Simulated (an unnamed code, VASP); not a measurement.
## In2O3 (In2O3 (0001), 3 units): VASP beside the unnamed code

Aim: how closely do two programs agree when they are given the same cell, functional and k mesh? Of the first pair: The structure shown is the start of the unnamed-code relaxation below; VASP solves that cell, so the two are compared at the walk's first step.

Main program and level: unnamed code; plane waves, with VASP 6.6.1 beside it; PBE.

## 1. Set-up

The cell holds 15 atoms: 6 In and 9 O. Its edges and angles: a = 5.490 Å, b = 5.490 Å, c = 36.936 Å, α = 90.0°, β = 90.0°, γ = 120.0°. It derives from In2O3 (corundum In2O3). Vacuum lies along c. The height across the vacuum is the one that the program set for its solve, not the one typed.

## 2. The unnamed code: relaxation, PBE

The unnamed code runs on its default PAW (the set named soft_2) files.

The two programs are compared at the cell with which this relaxation starts, whose forces are those of its first step.

Contents of input.yaml:

```yaml
crystal:
  lattice:
    - [5.49, 0.0, 0.0]
    - [-2.745, 4.75447947, 0.0]
    - [0.0, 0.0, 20.5681933333]
  atoms:
    - { symbol: In, position: [0.66666667, 0.33333333, 0.3403313012] }
    - { symbol: O, position: [0.298, 0.0, 0.3824236386] }
    - { symbol: O, position: [0.0, 0.298, 0.3824236386] }
    - { symbol: O, position: [0.702, 0.702, 0.3824236386] }
    - { symbol: In, position: [0.33333333, 0.66666667, 0.424515976] }
    - { symbol: In, position: [0.0, 0.0, 0.4579076626] }
    - { symbol: O, position: [0.03533333, 0.66666667, 0.5] }
    - { symbol: O, position: [0.33333333, 0.36866667, 0.5] }
    - { symbol: O, position: [0.63133333, 0.96466667, 0.5] }
    - { symbol: In, position: [0.66666667, 0.33333333, 0.5420923374] }
    - { symbol: In, position: [0.33333333, 0.66666667, 0.575484024] }
    - { symbol: O, position: [0.96466667, 0.33333333, 0.6175763614] }
    - { symbol: O, position: [0.66666667, 0.63133333, 0.6175763614] }
    - { symbol: O, position: [0.36866667, 0.03533333, 0.6175763614] }
    - { symbol: In, position: [0.0, 0.0, 0.6596686988] }
  periodic: [true, true, false]
kpoints:
  mp_grid: { grid: [6, 6, 1] }
hamiltonian:
  xc: pbe
scf:
  occupations: { method: fermi_dirac, width: 0.05 }
relax:
  f_tol: 0.01
  max_steps: 90
  cell: {}
```

Run with:

```sh
$ dft run input.yaml --threads 4 --pin off --max-ram 8192MiB --backend cpu --events-out ev --progress --plain --runs-dir out
```

Numbers of over 12 decimals in the logs are rounded to 6 here.

Output:

```text
Warning: crystal.periodic: the lattice vector that does not repeat stood 0.000° off the slab's normal, 20.568 Å along it as the deck builds it. The run solves the slab on a vector along the normal, 36.936 Å long, with every atom where it was (on the deck's vector they left 14.00 Å outside them, and the widest stretch free of ions among them is 0.87 Å). A fractional position that the run reports is one of the run's ce [...]
crystal.periodic: the lattice vector that does not repeat stood 0.000° off the slab's normal, 20.568 Å along it as the deck builds it. The run solves the slab on a vector along the normal, 36.936 Å long, with every atom where it was (on the deck's vector they left 14.00 Å outside them, and the widest stretch free of ions among them is 0.87 Å). A fractional position that the run reports is one of the run's cell, which [...]
Engine: dft, x86_64-unknown-linux-gnu
Pseudopotentials: kind: paw
Pseudopotential: In, paw, valence charge 13, recommended cutoff 420 eV (normal), In.paw
Pseudopotential: O, paw, valence charge 6, recommended cutoff 420 eV (normal), O.paw
Functional definition: PBE
  parameter kappa = 0.804
  parameter beta = 0.066725
  exchange = pbe_x(kappa = kappa, mu = beta*pi^2/3)
  correlation = pbe_c(beta = beta)
Crystal: 15 atoms, lattice volume = 964.117 Å³
Basis set: ecut = 420 eV, 18801 PW (Γ), exchange–correlation on 80×80×500 points (8 copies of the dense FFT grid, shifted against one another)
[...]
SCF iter   2: F=—  HF=-38691.773126 eV  |F-HF|=—  |Δ(HF+E_count)|=   8.70e-4  Δρ=4.49e-4  dr2=1.84e-3  ethr=3.85e-6  ⟨swp⟩=2.0  Hψ=1040  notcnv=0
SCF iter   3: F=—  HF=-38691.772774 eV  |F-HF|=—  |Δ(HF+E_count)|=   3.52e-4  Δρ=1.64e-4  dr2=2.62e-4  ethr=1.39e-6  ⟨swp⟩=3.0  Hψ=1095  notcnv=0
SCF iter   4: F=—  HF=-38691.772728 eV  |F-HF|=—  |Δ(HF+E_count)|=   4.58e-5  Δρ=8.81e-5  dr2=7.70e-5  ethr=1.98e-7  ⟨swp⟩=3.1  Hψ=1087  notcnv=0
SCF iter   5: F=—  HF=-38691.772717 eV  |F-HF|=—  |Δ(HF+E_count)|=   1.11e-5  Δρ=2.09e-5  dr2=3.13e-6  ethr=5.84e-8  ⟨swp⟩=2.9  Hψ=1144  notcnv=0
SCF iter   6: F=-38691.772718 eV  HF=-38691.772718 eV  |F-HF|=3.17e-8  |Δ(HF+E_count)|=   1.01e-6  Δρ=4.98e-6  dr2=2.65e-7  ethr=4.82e-10  ⟨swp⟩=7.1  Hψ=2808  notcnv=0
SCF 16 converged in 6 iterations: F = -38691.772718 eV  dr2 = 2.65e-7
  greatest PAW one-centre occupation: 0.988 electrons in one spin orbital (limit 2), on the In atom at site 5 (counted from 0), in its partial waves of l = 2
relax step  16: F+E_penalty+E_count = -38691.77271784 eV  Δ(F+E_penalty+E_count) = +1.169e-3 eV  max|allowed force component| = 2.906e-2 eV/Å  Δτ_max = 0.0069 Å  P = -0.169 N/m  Ω = 1076.278 Å³  energy of the carried Pulay correction = -5.724e-3 eV  fix = [c, alpha, beta]  reactions: c -0.000 N/m  (6 SCF iters, dr2 threshold 6.37e-7 eV, accepted)
[...]
relax step  17: F+E_penalty+E_count = -38691.77360997 eV  Δ(F+E_penalty+E_count) = -8.921e-4 eV  max|allowed force component| = 8.938e-4 eV/Å  Δτ_max = 0.0047 Å  P = +0.002 N/m  Ω = 1075.811 Å³  energy of the carried Pulay correction = -5.373e-3 eV  fix = [c, alpha, beta]  reactions: c +0.000 N/m  (7 SCF iters, dr2 threshold 5.28e-8 eV, accepted)
[...]
relax step  18: F+E_penalty+E_count = -38691.77911702 eV  Δ(F+E_penalty+E_count) = -5.507e-3 eV  max|allowed force component| = 1.105e-3 eV/Å  Δτ_max = 0.0000 Å  P = +0.011 N/m  Ω = 1075.811 Å³  fix = [c, alpha, beta]  reactions: c +0.000 N/m  stress off target by 1.06e-2 N/m on what of the cell is left free  SCF on the basis re-selected at this cell (its energy is not comparable with the rows above)  (7 SCF iters)
basis re-selected at this cell: Δ(F+E_penalty+E_count) = -5.507e-3 eV, ΔP = +0.008 N/m vs the last step (what re-selecting the basis moved, of the pressure what is left beyond the Pulay correction that the steps carried, after the strain that the cell walked since its last selection, with what the two solves' SCF thresholds leave and, on support functions, any second-order correction that the steps lacked; it is no m [...]
SCF converged after 7 iterations
Free energy (F): -38691.779117 eV
Harris-Foulkes:  -38691.779117 eV  (|F-HF|=1.22e-9)
Internal energy: -38691.779117 eV  (E = F + TS)
E sigma→0 (E₀):  -38691.779117 eV
Entropy (-TS):   -0.000000 eV (-0.000 meV/atom)
Fermi energy:    -6.887346 eV
--- Per-component energies (eV) ---
  E_band       = -2142.661870
  E_kinetic    = 3032.628252
  E_local      = -398986.688467  (includes V_loc(G=0)·N_el)
  E_nonlocal   = 2657.059990
  E_hartree    = 197384.542734
  E_xc         = -1943.682167
  E_vxc        = -1429.154587  (∫ρ·V_xc dr)
  E_paw        = -26381.056437  (= ΣΔE_a)
  E_vpaw       = -2185.614846  (= ΣTr[D̂ρ^β])
  E_aug_tail   = 0.021545  (compensation charges beyond the density's cutoff)
  E_ewald      = 185545.395433
  E_smearing   = -0.000000  (= −TS)
  E_closure    = 0.000000  (closes the sum)
  Σ components = -38691.779117   (vs F -38691.779117, Δ=0.00e0)
--- Forces (eV/Å), atoms counted from 1 ---
  atom   1  In     0.00000000    -0.00000000     0.00099227
  atom   2  O      0.00002520    -0.00020760    -0.00001813
  atom   3  O      0.00016719     0.00012563    -0.00001813
  atom   4  O     -0.00019239     0.00008198    -0.00001813
  atom   5  In     0.00000000    -0.00000000     0.00110520
  atom   6  In     0.00000000    -0.00000000     0.00051388
  atom   7  O      0.00008710     0.00000000    -0.00000000
  atom   8  O     -0.00004355     0.00007543    -0.00000000
  atom   9  O     -0.00004355    -0.00007543    -0.00000000
  atom  10  In     0.00000000    -0.00000000    -0.00051388
  atom  11  In     0.00000000    -0.00000000    -0.00110520
  atom  12  O      0.00002520     0.00020760     0.00001813
  atom  13  O     -0.00019239    -0.00008198     0.00001813
  atom  14  O      0.00016719    -0.00012563     0.00001813
  atom  15  In     0.00000000    -0.00000000    -0.00099227
  max |Σ_I F_I| component: 2.31e-17 eV/Å
--- 2D stress c σ (N/m, compression-positive) ---
        0.010603       0.000000      -0.000000
        0.000000       0.010603      -0.000000
       -0.000000      -0.000000       0.000000
  P = ½ c Tr σ = 0.0106 N/m
--- Relaxed structure (16 steps of the walk, 15 accepted, 2 SCFs on fresh bases) ---
  F+E_penalty+E_count = -38691.77911702 eV   max|allowed force component| = 1.105e-3 eV/Å   (the final SCF, on the basis selected at the relaxed cell)
  cell:  # Å, volume = 1075.8115 Å³
    - [5.799300, 0.0, 0]
    - [-2.899650, 5.022341, 0]
    - [0, 0, 36.936387]
  atoms:
    - { symbol: In, position: [0.666667, 0.333333, 0.236645] }
    - { symbol: O, position: [0.333289, -1.7582616236512253e-5, 0.214943] }
    - { symbol: O, position: [1.7582616236494486e-5, 0.333307, 0.214943] }
    - { symbol: O, position: [0.666693, 0.666711, 0.214943] }
    - { symbol: In, position: [0.333333, 0.666667, 0.236664] }
    - { symbol: In, position: [-1.5686552154576567e-17, -1.1173863890887584e-19, 0.236688] }
    - { symbol: O, position: [-2.7118089147570856e-6, 0.666667, 0.278427] }
    - { symbol: O, position: [0.333333, 0.333331, 0.278427] }
    - { symbol: O, position: [0.666669, 1.000003, 0.278427] }
    - { symbol: In, position: [0.666667, 0.333333, 0.320167] }
    - { symbol: In, position: [0.333333, 0.666667, 0.320191] }
    - { symbol: O, position: [0.999973, 0.333351, 0.341911] }
    - { symbol: O, position: [0.666649, 0.666622, 0.341911] }
    - { symbol: O, position: [0.333378, 2.665574252942558e-5, 0.341911] }
    - { symbol: In, position: [-4.0552450933141793e-17, -1.117386389088752e-19, 0.320210] }
```

Wall time 2.6 min (4 threads of Intel Xeon Platinum 8488C (Sapphire Rapids), shared host); peak memory 2.2 GiB.

## 3. VASP: single point, PBE, start cell, pair 1

The same cell, functional, mesh and smearing now go to VASP, with its own data sets.

Lines of VASP's logs that name or quote its potential files are left out.

Contents of INCAR:

```
SYSTEM = In2O3
PREC = Accurate
ENCUT = 520
EDIFF = 1E-06
NELM = 120
ISMEAR = -1
SIGMA = 0.05
LREAL = .FALSE.
ALGO = Normal
GGA = PE
NBANDS = 81
LORBIT = 11
LWAVE = .FALSE.
LCHARG = .FALSE.
ISIF = 2
LDIPOL = .TRUE.
IDIPOL = 3
DIPOL = 0.5 0.5 0.278
LVHAR = .TRUE.
LASPH = .TRUE.
GGA_COMPAT = .FALSE.
EFERMI = MIDGAP
NELMDL = -8
KPAR = 4
```

Contents of POSCAR:

```
In2O3
1.0
    5.4900000000      0.0000000000      0.0000000000
   -2.7450000000      4.7544790000      0.0000000000
    0.0000000000      0.0000000000     36.9363870000
In O
6 9
Direct
    0.6666666316      0.3333332632      0.1895150167
    0.3333333684      0.6666667368      0.2363936408
    0.0000000000      0.0000000000      0.2549879337
    0.6666666316      0.3333332632      0.3018665578
    0.3333333684      0.6666667368      0.3204608778
    0.0000000000      0.0000000000      0.3673394748
    0.2980000000      0.0000000000      0.2129543152
    0.0000000271      0.2980000543      0.2129543152
    0.7020000780      0.7020001561      0.2129543152
    0.0353333684      0.6666667368      0.2784272593
    0.3333333413      0.3686666825      0.2784272593
    0.6313333955      0.9646667910      0.2784272593
    0.9646666316      0.3333332632      0.3439001763
    0.6666666587      0.6313333175      0.3439001763
    0.3686667096      0.0353334193      0.3439001763
```

Contents of KPOINTS:

```
Automatic mesh
0
Gamma
6 6 1
0 0 0
```

Potentials, in the order of the species: In_d and O (PBE family, release 64).

Run with:

```sh
$ mpirun -np 4 vasp_std
```

Output:

```text
[banner, memory and clock lines left out]
running    4 mpi-ranks, on    1 nodes
 distrk:  each k-point on    1 cores,    4 groups
 distr:  one band on    1 cores,    1 groups

 POSCAR found type information on POSCAR InO
 POSCAR found :  2 types and      15 ions
 LDA part: xc-table for (Slater+PW92), standard interpolation
 POSCAR, INCAR and KPOINTS ok, starting setup
 FFT: planning ... GRIDC
 FFT: planning ... GRID_SOFT
 FFT: planning ... GRID
 WAVECAR not read
 entering main loop
       N       E                     dE             d eps       ncg     rms          rms(c)
DAV:   1     0.144886914869E+04    0.14489E+04   -0.56739E+04  1254   0.141E+03
DAV:   2     0.191374979064E+03   -0.12575E+04   -0.12157E+04  1418   0.375E+02
DAV:   3    -0.868678008671E+02   -0.27824E+03   -0.27565E+03  1548   0.207E+02
DAV:   4    -0.973108579623E+02   -0.10443E+02   -0.10388E+02  1553   0.498E+01
DAV:   5    -0.975201860259E+02   -0.20933E+00   -0.20922E+00  1460   0.692E+00
DAV:   6    -0.975308367414E+02   -0.10651E-01   -0.10650E-01  1596   0.148E+00
DAV:   7    -0.975315153273E+02   -0.67859E-03   -0.67858E-03  1748   0.303E-01
DAV:   8    -0.975315280785E+02   -0.12751E-04   -0.12751E-04  1652   0.465E-02    0.278E+01
DAV:   9    -0.779285865647E+02    0.19603E+02   -0.79937E+01  1732   0.715E+01    0.255E+01
DAV:  10    -0.781820343646E+02   -0.25345E+00   -0.99768E+00  1380   0.131E+01    0.801E+00
DAV:  11    -0.777049313748E+02    0.47710E+00   -0.14460E+00  1788   0.673E+00    0.386E+00
DAV:  12    -0.774432582897E+02    0.26167E+00   -0.42762E-01  1820   0.462E+00    0.167E+00
DAV:  13    -0.774100975834E+02    0.33161E-01   -0.15052E-01  1580   0.350E+00    0.102E+00
DAV:  14    -0.774054717193E+02    0.46259E-02   -0.25579E-02  1444   0.897E-01    0.888E-01
[...]
DAV:  24    -0.774040193386E+02   -0.16349E-03   -0.67802E-06  1026   0.117E-02    0.216E-03
DAV:  25    -0.774041189748E+02   -0.99636E-04   -0.38213E-06   928   0.753E-03    0.194E-03
DAV:  26    -0.774041586099E+02   -0.39635E-04   -0.12119E-06   922   0.428E-03    0.106E-03
DAV:  27    -0.774041851685E+02   -0.26559E-04   -0.10936E-06   833   0.337E-03    0.491E-04
DAV:  28    -0.774041944205E+02   -0.92520E-05   -0.35617E-07   826   0.356E-03    0.527E-04
DAV:  29    -0.774041981308E+02   -0.37103E-05   -0.21592E-07   764   0.210E-03    0.157E-04
DAV:  30    -0.774042007420E+02   -0.26112E-05   -0.15481E-07   776   0.155E-03    0.243E-04
DAV:  31    -0.774042013110E+02   -0.56900E-06   -0.70768E-08   812   0.122E-03
   1 F= -.77404201E+02 E0= -.77397327E+02  d E =-.137482E-01
```

From OUTCAR (step 3):

```text
ion  position               nearest neighbor table
   1  0.667  0.333  0.190-   7 2.12   8 2.12   9 2.12   2 3.61   2 3.61   2 3.61   3 3.99   3 3.99
                             3 3.99
   2  0.333  0.667  0.236-   7 2.12   8 2.12   9 2.12  10 2.26  12 2.26  11 2.26   5 3.11   3 3.24
                             3 3.24   3 3.24   1 3.61   1 3.61   1 3.61   4 3.99   4 3.99   4 3.99
   3  0.000  0.000  0.255-  10 2.12  11 2.12  12 2.12   9 2.26   7 2.26   8 2.26   2 3.24   2 3.24
                             2 3.24   4 3.61   4 3.61   4 3.61   1 3.99   1 3.99   1 3.99   5 3.99
   4  0.667  0.333  0.302-  12 2.12  11 2.12  10 2.12  15 2.26  13 2.26  14 2.26   5 3.24   5 3.24
                             5 3.24   3 3.61   3 3.61   3 3.61   2 3.99   6 3.99   6 3.99   6 3.99
   5  0.333  0.667  0.320-  15 2.12  14 2.12  13 2.12  10 2.26  12 2.26  11 2.26   2 3.11   4 3.24
                             4 3.24   4 3.24   6 3.61   6 3.61   6 3.61   3 3.99   3 3.99   3 3.99
   6  0.000  0.000  0.367-  13 2.12  14 2.12  15 2.12   5 3.61   5 3.61   5 3.61   4 3.99   4 3.99
                             4 3.99
   7  0.298  0.000  0.213-   1 2.12   2 2.12   3 2.26
   8  0.000  0.298  0.213-   1 2.12   2 2.12   3 2.26
   9  0.702  0.702  0.213-   2 2.12   1 2.12   3 2.26
  10  0.035  0.667  0.278-   3 2.12   4 2.12   2 2.26   5 2.26
  11  0.333  0.369  0.278-   4 2.12   3 2.12   2 2.26   5 2.26
  12  0.631  0.965  0.278-   4 2.12   3 2.12   2 2.26   5 2.26
  13  0.965  0.333  0.344-   6 2.12   5 2.12   4 2.26
  14  0.667  0.631  0.344-   6 2.12   5 2.12   4 2.26
  15  0.369  0.035  0.344-   5 2.12   6 2.12   4 2.26

  LATTYP: Found a hexagonal cell.
 ALAT       =     5.4900000000
 C/A-ratio  =     6.7279393443

 Subroutine GETGRP returns: Found  6 space group operations
 (whereof  3 operations were pure point group operations)

The static configuration has the point symmetry C_3 .
 The point group associated with its full space group is D_3 .

 Found      7 irreducible k-points:

   k-points           NKPTS =      7   k-points in BZ     NKDIM =      7   number of bands    NBANDS=     81

   dimension x,y,z NGX =    42 NGY =   42 NGZ =  280
   dimension x,y,z NGXF=    84 NGYF=   84 NGZF=  560

   ENCUT  =  520.0 eV  38.22 Ry    6.18 a.u.  10.21 10.21 68.68*2*pi/ulx,y,z

   NELECT =     132.0000    total number of electrons

 k-points in reciprocal lattice and weights: Automatic mesh
   0.00000000  0.00000000  0.00000000       0.028
   0.16666667  0.00000000  0.00000000       0.167
   0.33333333  0.00000000  0.00000000       0.167
   0.50000000  0.00000000  0.00000000       0.083
   0.16666667  0.16666667  0.00000000       0.167
   0.33333333  0.16666667  0.00000000       0.333
   0.33333333  0.33333333  0.00000000       0.056

 dipolmoment           0.000000      0.000000      0.000002 electrons x Angstroem

 average (electrostatic) potential at core
       1-102.5025       2-101.1200       3-101.2854       4-101.2854       5-101.1201
       6-102.5025       7 -75.9283       8 -75.9283       9 -75.9283      10 -76.0905
      11 -76.0905      12 -76.0905      13 -75.9284      14 -75.9284      15 -75.9284

 E-fermi :  -2.2476

 k-point     1 :       0.0000    0.0000    0.0000
  band No.  band energies     occupation
    ...
     63      -2.5274      1.99261
     64      -2.4031      1.91462
     65      -2.4031      1.91462
     66      -2.3677      1.83390
     67      -2.3677      1.83390
     68      -1.6190      0.00001
     69       0.7602      0.00000
     70       1.7293      0.00000
     71       1.8428      0.00000
     72       2.0652      0.00000
    ...

 k-point     2 :       0.1667    0.0000    0.0000
  band No.  band energies     occupation
    ...
     62      -2.8204      1.99998
     63      -2.7547      1.99992
     64      -2.5694      1.99680
     65      -2.4337      1.95275
     66      -2.4115      1.92733
     67      -1.9266      0.00325
     68      -1.4805      0.00000
     69       1.0387      0.00000
     70       1.9311      0.00000
     71       2.0017      0.00000
    ...

 k-point     3 :       0.3333    0.0000    0.0000
  band No.  band energies     occupation
    ...
     62      -2.9336      2.00000
     63      -2.8594      1.99999
     64      -2.7371      1.99989
     65      -2.5251      1.99226
     66      -2.4758      1.97939
     67      -1.4686      0.00000
     68      -1.3124      0.00000
     69       1.6613      0.00000
     70       2.3022      0.00000
     71       2.3350      0.00000
    ...

  Total        3.8778381      3.8778373     -3.4295807      0.0000000     -0.0000000      0.0000000
  in kB        6.4442231      6.4442218     -5.6993052      0.0000000     -0.0000000      0.0000000
  external PRESSURE =       2.3963799 kB  Pullay stress =       0.0000000 kB

  energy-cutoff  :      520.00
  volume of cell :      964.12
      direct lattice vectors                 reciprocal lattice vectors
     5.490000000  0.000000000  0.000000000     0.182149362  0.105163994  0.000000000
    -2.745000000  4.754479000  0.000000000     0.000000000  0.210327988  0.000000000
     0.000000000  0.000000000 36.936387000     0.000000000  0.000000000  0.027073574

 POSITION                                       TOTAL-FORCE (eV/Angst)
 -----------------------------------------------------------------------------------
      2.74500      1.58483      7.00000         0.000000      0.000000      2.918903
     -0.00000      3.16965      8.73153         0.000000      0.000000     -0.455337
      0.00000      0.00000      9.41833         0.000000      0.000000     -1.227191
      2.74500      1.58483     11.14986         0.000000      0.000000      1.227191
     -0.00000      3.16965     11.83667         0.000000      0.000000      0.455337
      0.00000      0.00000     13.56819         0.000000      0.000000     -2.918903
      1.63602      0.00000      7.86576         0.749609      0.458126     -0.858288
     -0.81801      1.41684      7.86576        -0.771553      0.420117     -0.858288
      1.92699      3.33765      7.86576         0.021944     -0.878243     -0.858288
     -1.63602      3.16965     10.28410         0.030041      0.000000      0.000000
      0.81801      1.75282     10.28410        -0.015020      0.026016      0.000000
      0.81801      4.58649     10.28410        -0.015020     -0.026016      0.000000
      4.38102      1.58483     12.70243         0.749609     -0.458126      0.858288
      1.92699      3.00166     12.70243         0.021944      0.878243      0.858288
      1.92699      0.16799     12.70243        -0.771553     -0.420117      0.858288
 -----------------------------------------------------------------------------------
    total drift:                               -0.000001     -0.002282     -0.004314

  FREE ENERGIE OF THE ION-ELECTRON SYSTEM (eV)
  ---------------------------------------------------
  free  energy   TOTEN  =       -77.4042013110 eV

  energy  without entropy=      -77.3904531585  energy(sigma->0) =      -77.39732723

 vacuum level on the upper side and lower side of the slab         1.933         1.933

 total charge
# of ion       s       p       d       tot
------------------------------------------
    1        0.769   0.526   9.951  11.247
    2        0.657   0.663  10.065  11.386
    3        0.637   0.639  10.054  11.330
    4        0.637   0.639  10.054  11.330
    5        0.657   0.663  10.065  11.386
    6        0.769   0.526   9.951  11.247
    7        1.572   3.368   0.000   4.941
    8        1.572   3.368   0.000   4.941
    9        1.572   3.368   0.000   4.941
   10        1.566   3.445   0.000   5.011
   11        1.566   3.445   0.000   5.011
   12        1.566   3.445   0.000   5.011
   13        1.572   3.368   0.000   4.941
   14        1.572   3.368   0.000   4.941
   15        1.572   3.368   0.000   4.941
--------------------------------------------------
tot         18.259  34.202  60.141 112.603

[... 3 further parts left out ...]
```

(Continued in part 2 of 2.)

[Lines on the potential files, build, host, timing and source positions are cut from VASP's logs without a mark.]

[Logs are printed without paths, hosts, clocks, repeated set-up lines and the standing remarks that a program may print on its own settings, such as how far it seeks lower states.]

[Hosts, paths, dates, database ids (printed as entryN), source tags and the programs' standing remarks are cut or masked in the printed files.]

[VASP runs that did not converge can be left out without a line of their own.]
